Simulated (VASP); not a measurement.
Input:

```yaml
crystal:
  lattice:
    - [0.00000, 1.77833, 1.77833]
    - [1.77833, 0.00000, 1.77833]
    - [1.77833, 1.77833, 0.00000]
  atoms:
    - { symbol: C, position: [0.00000, 0.00000, 0.00000] }
    - { symbol: C, position: [0.25000, 0.25000, 0.25000] }
```

All values below come from PBEsol GGA, VASP's PBE PAW potentials (set 64) (plane waves; VASP). Settings: 600 eV cut-off, 12×12×12 Γ-centred mesh, Gaussian smearing of 0.050 eV, potentials C.

Stress in GPa, positive for a compressed cell; the cube axes lie along x, y and z, and the ions stay on their sites.

```
strain                                       σxx     σyy     σzz
----------------------------------------  ------  ------  ------
none                                       -0.65   -0.65   -0.65
εxx = -0.5 %, εzz = -0.5 %                  5.52    0.79    5.52
εxx = +2.0 %, εyy = +2.0 %, εzz = +2.0 %  -24.56  -24.56  -24.56
εxx = -0.5 %, εyy = -0.5 %, εzz = -0.5 %    6.30    6.30    6.30
```

Task: Fit C11 and C12 to these rows, and predict the stress for εzz = -4.0 %.

Result: Least squares on Δσ_i = −C11 ε_i − C12 (ε_j + ε_k) over all components shown gives C11 = 1034 GPa and C12 = 88 GPa, and so σxx, σyy, σzz = 2.89, 2.89, 40.73 GPa. The run gave 6.53, 6.53, 44.33 GPa; the difference comes mainly from non-linear terms. They also spoil the fit itself: the +2.0 % row weighs most, and its softened response pulls C12 far below the small-strain value, which σyy in the row with εxx = εzz = -0.5 % shows directly. The fitted C12 is therefore not diamond's elastic constant.

Left out are shears, moved atoms, failed runs and, from the fit, strains over 2.5 %.

The compound is C in the diamond structure.
